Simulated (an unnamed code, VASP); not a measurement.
# Zr6AgMo2C2Se4 (Zr/1 monolayer of Ag/MoSe2/ZrC): VASP beside the unnamed code, part 2 of 2

Wanted: the spread between two codes on one cell, functional and k mesh. The structure shown is the end of the VASP relaxation below.

VASP 6.6.1 and the unnamed code.

So far: The structure; VASP: relaxation, PBE.

### Step 3. The unnamed code: single point, PBE

Level of this step: the unnamed code beside VASP: Kohn-Sham DFT, plane waves, PBE (unnamed code).

The unnamed code runs on its default PAW (the set named soft_2) files.

The same cell, functional, mesh and smearing now go to the unnamed code, which takes its cutoff from its data sets.

Contents of input.yaml:

```yaml
crystal:
  lattice:
    - [3.23, 0.0, 0.0]
    - [-1.615, 2.79726205, 0.0]
    - [0.0, 0.0, 46.18852521]
  atoms:
    - { symbol: Zr, position: [0.33333333, 0.66666667, 0.17792657], spin: 0.6 }
    - { symbol: Zr, position: [0.0, 0.0, 0.23093118], spin: 0.6 }
    - { symbol: Zr, position: [0.33333333, 0.66666667, 0.28856364], spin: 0.6 }
    - { symbol: Zr, position: [0.0, 0.0, 0.34361729], spin: 0.6 }
    - { symbol: Zr, position: [0.0, 0.0, 0.73973237], spin: 0.6 }
    - { symbol: Zr, position: [0.66666667, 0.33333333, 0.79958849], spin: 0.6 }
    - { symbol: Ag, position: [0.33333333, 0.66666667, 0.3945967], spin: 0.6 }
    - { symbol: Se, position: [0.33333333, 0.66666667, 0.4553204], spin: 0.6 }
    - { symbol: Se, position: [0.33333333, 0.66666667, 0.52914163], spin: 0.6 }
    - { symbol: Se, position: [0.0, 0.0, 0.60438655], spin: 0.6 }
    - { symbol: Se, position: [0.0, 0.0, 0.67875298], spin: 0.6 }
    - { symbol: Mo, position: [0.0, 0.0, 0.49219549], spin: 0.6 }
    - { symbol: Mo, position: [0.66666667, 0.33333333, 0.64128179], spin: 0.6 }
    - { symbol: C, position: [0.33333333, 0.66666667, 0.7633695], spin: 0.6 }
    - { symbol: C, position: [0.0, 0.0, 0.82082046], spin: 0.6 }
hamiltonian:
  xc: pbe
  pseudopotentials: { kind: paw }
magnetization:
  spin_polarized: true
kpoints:
  mp_grid: { grid: [9, 9, 1] }
scf:
  occupations: { method: fermi_dirac, width: 0.1 }
  n_extra_bands: 13
efield:
  axis: 3
  dipole_correction: true
  ramp_width: 0.04
output:
  forces: true
  eigenvalues: true
```

On the command line:

```sh
$ dft run input.yaml --threads 4 --pin off --max-ram 9216MiB --backend cpu --events-out ev --progress --plain --runs-dir out
```

Numbers of over 12 decimals in the logs are rounded to 6 here.

The program printed:

```text
Warning: the band count 109 (scf.n_extra_bands) hosts the net moment |M| = 9.0000 μB (N_el = 191) but caps the reachable moment at 2·n_bands − N_el = 27.0000 μB, below the 120 bands that the automatic rule leaves for it — a moment growing past the seed, or the majority channel's smearing tail, pins there with fewer empty majority states than that count leaves; raise or omit scf.n_extra_bands unless the cap is intended
scf.n_extra_bands = 13 over 96 filled bands (N_el = 191.0): the run solves 109 bands
Engine: dft, x86_64-unknown-linux-gnu
Pseudopotentials: kind: paw
Pseudopotential: Zr, paw, valence charge 12, recommended cutoff 420 eV (normal), Zr.paw
Pseudopotential: Ag, paw, valence charge 19, recommended cutoff 420 eV (normal), Ag.paw
Pseudopotential: Se, paw, valence charge 16, recommended cutoff 420 eV (normal), Se.paw
Pseudopotential: Mo, paw, valence charge 14, recommended cutoff 420 eV (normal), Mo.paw
Pseudopotential: C, paw, valence charge 4, recommended cutoff 420 eV (normal), C.paw
Functional definition: PBE
  parameter kappa = 0.804
  parameter beta = 0.066725
  exchange = pbe_x(kappa = kappa, mu = beta*pi^2/3)
  correlation = pbe_c(beta = beta)
Crystal: 15 atoms, lattice volume = 417.321 Å³
Basis set: ecut = 420 eV, 8303 PW (Γ), exchange–correlation on 48×48×640 points (8 copies of the dense FFT grid, shifted against one another)
Bands: 109, of which v1, the nominal top of the filled ones, is band 96 counted from 1 (95 counted from 0)
Symmetry: 6 space group operations
k-points: 12 of 81 (time reversal used)
Non-local potential: Zr, projectors of the file, l = 0: 3, l = 1: 2, l = 2: 2, l = 3: 2
Non-local potential: Ag, projectors of the file, l = 0: 3, l = 1: 2, l = 2: 2, l = 3: 1
Non-local potential: Se, projectors of the file, l = 0: 2, l = 1: 2, l = 2: 3, l = 3: 1
Non-local potential: Mo, projectors of the file, l = 0: 3, l = 1: 2, l = 2: 2, l = 3: 1
Non-local potential: C, projectors of the file, l = 0: 2, l = 1: 2, l = 2: 1
PAW form: soft (Blöchl's): semilocal exchange-correlation on the pseudo side does not see the compensation charge
PAW one-centre angular grid: Zr, 590 points (default); XC on 64 Gauss nodes
PAW one-centre angular grid: Ag, 590 points (default); XC on 64 Gauss nodes
PAW one-centre angular grid: Se, 590 points (default); XC on 64 Gauss nodes
PAW one-centre angular grid: Mo, 590 points (default); XC on 64 Gauss nodes
PAW one-centre angular grid: C, 110 points (default); XC on 64 Gauss nodes
Starting moments: Σ|m| = 9 μB on 15 of 15 sites
Initial wavefunctions: pseudopotential atomic-orbital guess
Functional: x = pbe(κ = 0.804, μ = 0.219515), c = pbe(β = 0.066725)
SCF iter   1: F=—  HF=-64977.823006 eV  |F-HF|=—  |Δ(HF+E_count)|=         —  Δρ=3.66e-2 (↑3.63e-2 ↓3.66e-2)  dr2=3.47e2  dr2_m=8.07e-1  M=1.549 μB ∫|m|=1.647 μB  β_m=0.36  ethr=3.10e-3  p=-0.000 e·Å  D=-8.62e-7 V/Å  ΔV_dip=0.00 eV  dr2_dipole=9.92e-1  V_vac-E_F(+/−)=6.76/6.76 eV  ⟨swp⟩=6.8  Hψ=9829  notcnv=0
Mixer restart at iter 1: flushing history
efield: sawtooth ramp at fractional position 0.9794 (placed from the atoms, in the widest stretch of the axis that holds none; the zero of the levels goes with the place), width 0.0400; the density the first Hamiltonian is built on has a dipole p = -0.000 e·Å; the dipole correction subtracts the counter field D = -8.62e-7 V/Å, which shifts the + side's vacuum level by +0.00 eV against the − side's; the planar-averaged density in the ramp window peaks in size at 3.6e-6 e/Å³
preconditioner: auto → LDOS  [metal: Δε(μ)=0.004 eV  Ē_g=5.513 eV  σ=0.100 eV  W_gap=0.01  n_scr=112 (ndim 8)  ℏωp=16.2 eV  f_vac=0.284  D(μ)=13.26/eV (n_scr^D=112)]
spin=Collinear: LDOS preconditioning applied to the charge; magnetization (m = ρ↑ − ρ↓) channel mixes plain (no charge-response kernel on spin).
SCF iter   2: F=—  HF=-64982.964279 eV  |F-HF|=—  |Δ(HF+E_count)|=    5.14e0  Δρ=2.08e-2 (↑2.07e-2 ↓2.08e-2)  dr2=1.42e2  dr2_m=3.72e-1  M=1.135 μB ∫|m|=1.204 μB  β_m=0.47  ethr=3.10e-3  p=-0.037 e·Å  D=-1.60e-2 V/Å  ΔV_dip=0.74 eV  dr2_dipole=4.88e-1  V_vac-E_F(+/−)=6.44/5.70 eV  ⟨swp⟩=2.8  Hψ=5099  notcnv=0  defer=2
density mixer auto → msr1: a metal under ldos (density of states about μ 1.54 of a free-electron gas's, 112 screened modes)
SCF iter   3: F=—  HF=-64985.729372 eV  |F-HF|=—  |Δ(HF+E_count)|=    2.77e0  Δρ=8.98e-3 (↑8.98e-3 ↓8.09e-3)  dr2=3.51e1  dr2_m=2.19e-2  M=0.406 μB ∫|m|=0.455 μB  β_m=0.50  ethr=3.10e-3  p=-0.109 e·Å  D=-4.72e-2 V/Å  ΔV_dip=2.18 eV  dr2_dipole=7.90e0  V_vac-E_F(+/−)=6.12/3.95 eV  ⟨swp⟩=3.0  Hψ=4488  notcnv=0
SCF iter   4: F=—  HF=-64985.255731 eV  |F-HF|=—  |Δ(HF+E_count)|=   4.74e-1  Δρ=5.92e-3 (↑5.92e-3 ↓5.85e-3)  dr2=1.59e1  dr2_m=3.09e-3  M=0.290 μB ∫|m|=0.343 μB  β_m=0.52  ethr=3.10e-3  p=-0.122 e·Å  D=-5.29e-2 V/Å  ΔV_dip=2.44 eV  dr2_dipole=5.34e0  V_vac-E_F(+/−)=6.20/3.76 eV  ⟨swp⟩=2.4  Hψ=3404  notcnv=0
[...]
SCF iter  27: F=-64985.144314 eV  HF=-64985.144318 eV  |F-HF|=4.10e-6  |Δ(HF+E_count)|=   2.98e-7  Δρ=6.07e-6 (↑5.18e-6 ↓6.07e-6)  dr2=1.92e-6  dr2_m=9.36e-8  M=-0.321 μB ∫|m|=1.409 μB  β_m=0.70  ethr=2.39e-9  p=-0.115 e·Å  D=-4.98e-2 V/Å  ΔV_dip=2.30 eV  dr2_dipole=2.49e-6  V_vac-E_F(+/−)=6.45/4.15 eV  ⟨swp⟩=2.0  Hψ=3077  notcnv=0
SCF iter  28: F=-64985.144318 eV  HF=-64985.144318 eV  |F-HF|=2.37e-9  |Δ(HF+E_count)|=   4.71e-7  Δρ=4.26e-6 (↑4.26e-6 ↓3.74e-6)  dr2=1.49e-7  dr2_m=5.52e-8  M=-0.323 μB ∫|m|=1.407 μB  β_m=0.76  ethr=1.01e-9  p=-0.115 e·Å  D=-4.99e-2 V/Å  ΔV_dip=2.30 eV  dr2_dipole=3.99e-8  V_vac-E_F(+/−)=6.45/4.15 eV  ⟨swp⟩=2.6  Hψ=3713  notcnv=0
SCF iter  29: F=-64985.144318 eV  HF=-64985.144318 eV  |F-HF|=3.32e-8  |Δ(HF+E_count)|=   2.61e-7  Δρ=3.18e-6 (↑3.11e-6 ↓3.18e-6)  dr2=5.49e-8  dr2_m=3.50e-8  M=-0.324 μB ∫|m|=1.405 μB  β_m=0.88  ethr=7.78e-11  p=-0.115 e·Å  D=-4.98e-2 V/Å  ΔV_dip=2.30 eV  dr2_dipole=1.09e-9  V_vac-E_F(+/−)=6.45/4.15 eV  ⟨swp⟩=3.2  Hψ=5622  notcnv=0
SCF iter  30: F=-64985.144319 eV  HF=-64985.144319 eV  |F-HF|=7.96e-8  |Δ(HF+E_count)|=   2.41e-7  Δρ=2.01e-6 (↑2.01e-6 ↓1.77e-6)  dr2=7.03e-8  dr2_m=9.89e-9  M=-0.325 μB ∫|m|=1.404 μB  β_m=0.88  ethr=2.87e-11  p=-0.115 e·Å  D=-4.98e-2 V/Å  ΔV_dip=2.30 eV  dr2_dipole=4.01e-8  V_vac-E_F(+/−)=6.45/4.15 eV  ⟨swp⟩=3.2  Hψ=6053  notcnv=0
SCF iter  31: F=-64985.144319 eV  HF=-64985.144319 eV  |F-HF|=3.29e-8  |Δ(HF+E_count)|=   8.35e-8  Δρ=1.39e-6 (↑1.38e-6 ↓1.39e-6)  dr2=4.40e-8  dr2_m=8.03e-10  M=-0.326 μB ∫|m|=1.402 μB  β_m=0.68  ethr=2.87e-11  p=-0.115 e·Å  D=-4.98e-2 V/Å  ΔV_dip=2.30 eV  dr2_dipole=1.04e-9  V_vac-E_F(+/−)=6.45/4.15 eV  ⟨swp⟩=3.2  Hψ=5679  notcnv=0
SCF iter  32: F=-64985.144319 eV  HF=-64985.144319 eV  |F-HF|=2.50e-9  |Δ(HF+E_count)|=  3.64e-10  Δρ=3.75e-7 (↑3.54e-7 ↓3.75e-7)  dr2=4.87e-9  dr2_m=1.75e-10  M=-0.326 μB ∫|m|=1.402 μB  ethr=2.31e-11  p=-0.115 e·Å  D=-4.98e-2 V/Å  ΔV_dip=2.30 eV  dr2_dipole=1.55e-10  V_vac-E_F(+/−)=6.45/4.15 eV  ⟨swp⟩=3.7  Hψ=10248  notcnv=0
SCF 1 converged in 32 iterations: F = -64985.144319 eV  dr2 = 4.87e-9
  greatest PAW one-centre occupation: 1.000 electrons in one spin orbital (limit 2), on the Ag atom at site 6 (counted from 0), in its partial waves of l = 0
at 6 of the mixer's solves, the last at iteration 15, it left a direction of its history that read negative out of its fit and stepped the other way along it
WARN: the starting moments were not kept: 2 of 15 ended reversed and 2 kept their direction, counting a site from 0.1 of the cell's largest site moment. The largest reversed, site 14 (counted from 0, in the order of the report's site_moments_mub), started with +0.6 μB and closes at -4.9e-1 μB in its sphere. The net magnetisation is 3.2e-1 μB in size, at most 0.1 of the 9 μB that the starting moments add up to as vect [...]
SCF converged after 32 iterations
Magnetization: -0.3259 μB (95.3371 up, 95.6629 down)
Absolute magnetization: 1.4010 μB (∫|ρ↑−ρ↓|, with the PAW one-centre terms)
Spin contamination: 0.4188 ħ² per cell (⟨S²⟩ above its minimum at these occupations)
Per-site moments (μB) at R_I (Å): [(-2.288388280151103e-5, 1.269491), (-3.5171896593777668e-6, 1.269491), (-2.744639804922322e-6, 1.300763), (-6.0088618369509086e-5, 1.239017), (0.100022, 0.891380), (-0.036153, 0.869128), (-1.6659323515382758e-5, 1.156954), (-4.694587710720415e-5, 1.041801), (-9.867420264187539e-5, 1.042714), (0.00243819, 1.042060), (-0.00149359, 1.049494), (-0.000811731, 1.041801), (0.059905, 1.042060), (-0.052062, 0.891380), (-0.492844, 0.869128)]
Free energy (F): -64985.144319 eV
Harris-Foulkes:  -64985.144319 eV  (|F-HF|=2.50e-9)
Internal energy: -64984.817655 eV  (E = F + TS)
E sigma→0 (E₀):  -64984.980987 eV
Entropy (-TS):   -0.326664 eV (-21.778 meV/atom)
Fermi energy:    7.865335 eV
Dipole field:    D = -0.049835 V/Å  (p = -0.114932 e·Å, saw-weighted, corrected)
Work function:   Φ+ = 6.4514 eV   Φ− = 4.1496 eV
Levels:          The Fermi level and band energies are counted from a zero that moves with the ramp; work functions are not
--- Per-component energies (eV) ---
  E_band       = -3533.326204
  E_kinetic    = 4067.381116
  E_local      = -379542.178136  (includes V_loc(G=0)·N_el)
  E_nonlocal   = -1478.742901
  E_hartree    = 188045.775221
  E_xc         = -2038.143422
  E_vxc        = -2354.891191  (∫ρ·V_xc dr)
  E_paw        = -35872.566765  (= ΣΔE_a)
  E_vpaw       = -320.043537  (= ΣTr[D̂ρ^β])
  E_aug_tail   = -0.001837  (compensation charges beyond the density's cutoff)
  E_efield     = 0.002864  (sawtooth field / dipole correction)
  E_vefield    = 3.615816  (∫n·V_field dr)
  E_ewald      = 161833.656205
  E_smearing   = -0.326664  (= −TS)
  E_closure    = 0.000000  (closes the sum)
  Σ components = -64985.144319   (vs F -64985.144319, Δ=0.00e0)
--- Forces (eV/Å), atoms counted from 1 ---
  atom   1  Zr    -0.00000000     0.00000000     0.01176762
  atom   2  Zr     0.00000000    -0.00000000     0.00728989
  atom   3  Zr     0.00000000     0.00000000    -0.01419299
  atom   4  Zr     0.00000000    -0.00000000    -0.02045770
  atom   5  Zr     0.00000000    -0.00000000     0.05797672
  atom   6  Zr     0.00000000    -0.00000000     0.00772139
  atom   7  Ag     0.00000000     0.00000000     0.00254679
  atom   8  Se     0.00000000    -0.00000000    -0.00697916
  atom   9  Se     0.00000000    -0.00000000    -0.01295885
  atom  10  Se     0.00000000    -0.00000000     0.02358443
  atom  11  Se     0.00000000    -0.00000000    -0.00774763
  atom  12  Mo     0.00000000     0.00000000    -0.01855091
  atom  13  Mo     0.00000000     0.00000000     0.00940203
  atom  14  C      0.00000000     0.00000000    -0.02078532
  atom  15  C      0.00000000     0.00000000    -0.01860786
  max |Σ_I F_I| component: 8.44e-6 eV/Å
--- Band table (eV; the first three rows and the last of 24) ---
  k-point 0 ↑: bands = [... 92 lower, 7.6991, 8.3583, 8.4815, 8.6293, 8.6293, 8.7187, 8.7187, 8.8736, ... 9 higher]
  k-point 1 ↑: bands = [... 92 lower, 7.4980, 7.9909, 8.2107, 8.3366, 8.4295, 8.6322, 8.7946, 8.8807, ... 9 higher]
  k-point 2 ↑: bands = [... 92 lower, 7.3173, 7.4358, 7.6529, 7.8036, 7.9072, 8.0726, 8.3344, 8.6362, ... 9 higher]
  k-point 11 ↓: bands = [... 92 lower, 7.5061, 7.6242, 7.6505, 7.9093, 7.9641, 7.9783, 8.0142, 8.1450, ... 9 higher]
```

Wall time 96 s (4 threads of AMD EPYC 7B13 (Zen 3), shared host); peak memory 1.9 GiB.

### Step 4. Comparison

Known differences besides the potentials themselves: the data sets hold 191 valence electrons in the unnamed code (default PAW (the set named soft_2) files) and 127 in VASP; the cutoff is 420 eV in the unnamed code and 400 eV in VASP (PREC = Normal, projectors in real space); VASP leaves aspherical gradient terms in its spheres out (LASPH is not set), the unnamed code keeps them; site moments are counted in spheres of each program's own size. Total energies have different zeros and are not compared.

Compared:

```csv
quantity,unnamed code,VASP,difference
total moment (μB),0.33,0.33,0.00
moment on C15 (μB),0.49,0.38,+0.11
moment on Zr5 (μB),-0.10,-0.18,+0.08
moment on Mo13 (μB),-0.06,-0.08,+0.02
moment on Zr6 (μB),0.04,0.07,-0.04
moment on C14 (μB),0.05,0.04,+0.01
```

At this near-relaxed geometry the largest component of a force difference is 30 meV/Å. Without spin-orbit coupling the overall direction of the spins is arbitrary; the signs of the unnamed code's moments are turned here to match VASP's.

### Step 5. What came out

* difference in total moment (single point, PBE): -0.0037 μB
* r.m.s. force difference (single point, PBE): 7.3 meV/Å

What this shows: The r.m.s. force difference is 7.3 meV/Å (single point, PBE), within the 12 meV/Å picked in this series as the mark of a large difference. Such differences can come from data sets, numerical settings and the points named under the comparisons, not from the functional's error against experiment.

[Lines on the potential files, build, host, timing and source positions are cut from VASP's logs without a mark.]

[Logs are printed without paths, hosts, clocks, repeated set-up lines and the standing remarks that a program may print on its own settings, such as how far it seeks lower states.]

[Hosts, paths, dates, database ids (printed as entryN), source tags and the programs' standing remarks are cut or masked in the printed files.]
